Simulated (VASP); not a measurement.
Method: PBE GGA, VASP's PBE PAW potentials (set 64) (plane waves; VASP).

VASP ran on this input.

### KPOINTS
```
Automatic mesh
0
Gamma
8 8 1
0 0 0
```

### INCAR
```
SYSTEM = Al(210) slab
PREC = Normal; ENCUT = 400; LREAL = .FALSE.
LASPH = .TRUE.
EDIFF = 1E-6; NELM = 100; NELMIN = 4
ALGO = Normal
ISMEAR = 1; SIGMA = 0.1
GGA = PE
LWAVE = .FALSE.; LCHARG = .FALSE.; LORBIT = 11
LVHAR = .TRUE.
DIPOL = 0.5 0.5 0.5
LDIPOL = .TRUE.; IDIPOL = 3
```

File POSCAR:
```
Al(210) slab
1
    4.9427846712     0.0000000000     0.0000000000
    3.2951894487     3.6841337109     0.0000000000
    0.0000000000     0.0000000000    29.3860804829
Al
16
Direct
  0.7466473075   0.7466473075   0.2734012500
  0.0477800604   0.0477800604   0.2966175576
  0.3508472557   0.3508472557   0.3307232286
  0.6487958739   0.6487958739   0.3618302482
  0.9533429739   0.9533429739   0.3920701414
  0.2530443586   0.2530443586   0.4225758274
  0.5517894743   0.5517894743   0.4539882771
  0.8511941500   0.8511941500   0.4848162449
  0.1488058500   0.1488058500   0.5151837551
  0.4482105257   0.4482105257   0.5460117229
  0.7469556414   0.7469556414   0.5774241726
  0.0466570261   0.0466570261   0.6079298586
  0.3512041261   0.3512041261   0.6381697518
  0.6491527443   0.6491527443   0.6692767714
  0.9522199396   0.9522199396   0.7033824424
  0.2533526925   0.2533526925   0.7265987500
```

POTCAR, in this order: Al (PBE.64 set). Program: vasp_std. Read from the step before: WAVECAR.

What VASP printed:

File OUTCAR:
```
 ion  position               nearest neighbor table
   1  0.747  0.747  0.273-   4 2.74   2 2.79   2 2.79   3 2.79   3 2.79   2 2.80
   2  0.048  0.048  0.297-   1 2.79   1 2.79   1 2.80   3 2.87   3 2.87   3 2.91   4 2.93   4 2.93
                             5 2.93
   3  0.351  0.351  0.331-   1 2.79   1 2.79   6 2.84   4 2.84   5 2.86   5 2.86   4 2.87   4 2.87
                             2 2.87   2 2.87   2 2.91
   4  0.649  0.649  0.362-   1 2.74   5 2.82   5 2.82   3 2.84   7 2.85   6 2.85   6 2.85   3 2.87
                             3 2.87   5 2.89   2 2.93   2 2.93
   5  0.953  0.953  0.392-   4 2.82   4 2.82   6 2.85   6 2.85   6 2.85   7 2.86   7 2.86   3 2.86
                             3 2.86   8 2.88   4 2.89   2 2.93
   6  0.253  0.253  0.423-   3 2.84   5 2.85   7 2.85   5 2.85   5 2.85   4 2.85   4 2.85   8 2.86
                             8 2.86   7 2.87   7 2.87   9 2.88
   7  0.552  0.552  0.454-   9 2.84   9 2.84   4 2.85   6 2.85   8 2.85   8 2.86   8 2.86   5 2.86
                             5 2.86  10 2.86   6 2.87   6 2.87
   8  0.851  0.851  0.485-   9 2.83  10 2.84  10 2.84   7 2.85   7 2.86   7 2.86   6 2.86   6 2.86
                             9 2.86   9 2.86   5 2.88  11 2.88
   9  0.149  0.149  0.515-   8 2.83   7 2.84   7 2.84  10 2.85  10 2.86  10 2.86  11 2.86  11 2.86
                             8 2.86   8 2.86  12 2.88   6 2.88
  10  0.448  0.448  0.546-   8 2.84   8 2.84  13 2.85  11 2.85   9 2.85   9 2.86   9 2.86  12 2.86
                            12 2.86   7 2.86  11 2.87  11 2.87
  11  0.747  0.747  0.577-  14 2.84  12 2.85  10 2.85  12 2.85  12 2.85  13 2.85  13 2.85   9 2.86
                             9 2.86  10 2.87  10 2.87   8 2.88
  12  0.047  0.047  0.608-  13 2.82  13 2.82  11 2.85  11 2.85  11 2.85  10 2.86  10 2.86  14 2.86
                            14 2.86   9 2.88  13 2.89  15 2.93
  13  0.351  0.351  0.638-  16 2.74  12 2.82  12 2.82  14 2.84  10 2.85  11 2.85  11 2.85  14 2.87
                            14 2.87  12 2.89  15 2.93  15 2.93
  14  0.649  0.649  0.669-  16 2.79  16 2.79  11 2.84  13 2.84  12 2.86  12 2.86  13 2.87  13 2.87
                            15 2.87  15 2.87  15 2.91
  15  0.952  0.952  0.703-  16 2.79  16 2.79  16 2.80  14 2.87  14 2.87  14 2.91  13 2.93  13 2.93
                            12 2.93
  16  0.253  0.253  0.727-  13 2.74  15 2.79  15 2.79  14 2.79  14 2.79  15 2.80
  LATTYP: Found a base centered orthorhombic cell.
 ALAT       =     4.0357664968
 B/A-ratio  =     2.2360680148
 C/A-ratio  =     7.2814124667
 Subroutine PRICEL returns:
 Original cell was already a primitive cell.
 Subroutine GETGRP returns: Found  4 space group operations
The static configuration has the point symmetry C_2h.
The dynamic configuration has the point symmetry C_2h.
...
```

OSZICAR:
```
       N       E                     dE             d eps       ncg     rms          rms(c)
DAV:   1    -0.576731372915E+02   -0.57673E+02   -0.19299E-03  1583   0.192E-01    0.540E-02
DAV:   2    -0.576740647839E+02   -0.92749E-03   -0.11636E-02  1718   0.473E-01    0.871E-02
DAV:   3    -0.576725014874E+02    0.15633E-02   -0.43159E-03  1914   0.301E-01    0.410E-03
DAV:   4    -0.576725135357E+02   -0.12048E-04   -0.12679E-04  1738   0.346E-02    0.370E-03
DAV:   5    -0.576725139675E+02   -0.43180E-06   -0.66913E-06  1649   0.858E-03
   1 F= -.57672514E+02 E0= -.57674053E+02  d E =0.461796E-02
```

### OUTCAR
```
------------------------ aborting loop because EDIFF is reached ----------------------------------------
  FORCE on cell =-STRESS in cart. coord.  units (eV):
  Direction    XX          YY          ZZ          XY          YZ          ZX
  --------------------------------------------------------------------------------------
  Total       -2.4335315     -2.6815560      0.4326966      0.1386505      0.0735658      0.1644982
  in kB       -7.2861619     -8.0287643      1.2955237      0.4151292      0.2202612      0.4925191
  external PRESSURE =      -4.6731342 kB  Pullay stress =       0.0000000 kB
  volume of cell :      535.12
      direct lattice vectors                 reciprocal lattice vectors
     4.942784671  0.000000000  0.000000000     0.202315105 -0.180956136  0.000000000
     3.295189449  3.684133711  0.000000000     0.000000000  0.271434231  0.000000000
     0.000000000  0.000000000 29.386080483     0.000000000  0.000000000  0.034029717
 POSITION                                       TOTAL-FORCE (eV/Angst)
 -----------------------------------------------------------------------------------
      6.15086      2.75075      8.03419        -0.010386     -0.004645     -0.014697
      0.39361      0.17603      8.71643        -0.009859     -0.004409     -0.018844
      2.89027      1.29257      9.71866        -0.015349     -0.006864     -0.000723
      5.34476      2.39025     10.63277         0.007234      0.003235     -0.005171
      7.85361      3.51224     11.52140         0.019086      0.008535     -0.006211
      2.08457      0.93225     12.41785         0.007485      0.003347      0.013644
      4.54563      2.03287     13.34094         0.005042      0.002255     -0.000510
      7.01212      3.13591     14.24685         0.016956      0.007583     -0.011176
      1.22586      0.54822     15.13923        -0.016956     -0.007583      0.011176
      3.69235      1.65127     16.04514        -0.005042     -0.002255      0.000510
      6.15340      2.75188     16.96823        -0.007485     -0.003347     -0.013644
      0.38436      0.17189     17.86468        -0.019086     -0.008535      0.006211
      2.89321      1.29388     18.75331        -0.007234     -0.003235      0.005171
      5.34770      2.39157     19.66742         0.015349      0.006864      0.000723
      7.84436      3.50811     20.66965         0.009859      0.004409      0.018844
      2.08711      0.93339     21.35189         0.010386      0.004645      0.014697
 -----------------------------------------------------------------------------------
    total drift:                               -0.000000      0.000000     -0.000000
  FREE ENERGIE OF THE ION-ELECTRON SYSTEM (eV)
  ---------------------------------------------------
  free  energy   TOTEN  =       -57.6725139675 eV

  energy  without entropy=      -57.6771319276  energy(sigma->0) =      -57.67405329

 total charge

# of ion       s       p       d       tot
------------------------------------------
    1        0.487   0.293   0.000   0.780
    2        0.447   0.308   0.000   0.754
    3        0.440   0.332   0.000   0.771
    4        0.427   0.346   0.000   0.773
    5        0.430   0.339   0.000   0.769
    6        0.427   0.345   0.000   0.772
    7        0.427   0.340   0.000   0.767
    8        0.430   0.336   0.000   0.766
    9        0.430   0.336   0.000   0.766
   10        0.427   0.340   0.000   0.767
   11        0.427   0.345   0.000   0.772
   12        0.430   0.339   0.000   0.769
   13        0.427   0.346   0.000   0.773
   14        0.440   0.332   0.000   0.771
   15        0.447   0.308   0.000   0.754
   16        0.487   0.293   0.000   0.780
--------------------------------------------------
tot          7.029   5.278   0.000  12.307
```
(Selected blocks of OUTCAR.)

### OUTCAR
```
 val. band max:        1.8467276037   @ k =   0.2500   0.0000   0.0000

 cond. band min:       1.8905584264   @ k =   0.3750   0.0000   0.0000


 Fermi energy:         1.8765571251

 k-point     1 :       0.0000    0.0000    0.0000
  band No.  band energies     occupation
      1      -9.1386      2.00000
      2      -8.6336      2.00000
      3      -7.8349      2.00000
      4      -6.7712      2.00000
      5      -5.4684      2.00000
      6      -3.9005      2.00000
      7      -2.2479      2.00000
      8      -2.0747      2.00000
      9      -2.0607      2.00000
     10      -1.6084      2.00000
     11      -1.6059      2.00000
     12      -1.0140      2.00000
     13      -0.7257      2.00000
     14      -0.4972      2.00000
     15       0.0540      2.00000
     16       0.6220      2.00000
     17       0.7370      2.00000
     18       0.7453      2.00000
     19       1.1201      2.00000
     20       1.1593      2.00000
     21       1.2473      2.00000
     22       1.3244      2.00000
     23       1.8106      1.89028
     24       1.8309      1.69104
     25       2.0503     -0.03387
     26       2.1990     -0.00005
     27       2.3054     -0.00000
     28       2.6793     -0.00000
     29       2.7026     -0.00000
     30       2.7681     -0.00000
     31       2.9389     -0.00000
     32       2.9540     -0.00000
     33       3.1121     -0.00000

 k-point     2 :       0.1250    0.0000    0.0000
  band No.  band energies     occupation
      1      -8.9685      2.00000
      2      -8.4642      2.00000
      3      -7.6666      2.00000
      4      -6.6047      2.00000
      5      -5.3043      2.00000
      6      -3.7414      2.00000
      7      -2.7685      2.00000
      8      -2.2939      2.00000
      9      -2.0702      2.00000
     10      -1.5197      2.00000
     11      -1.1062      2.00000
     12      -1.0729      2.00000
     13      -0.7772      2.00000
     14      -0.6385      2.00000
     15      -0.4376      2.00000
...
```

The cell is a thin slab with vacuum, built from Al (fcc): (210) face.
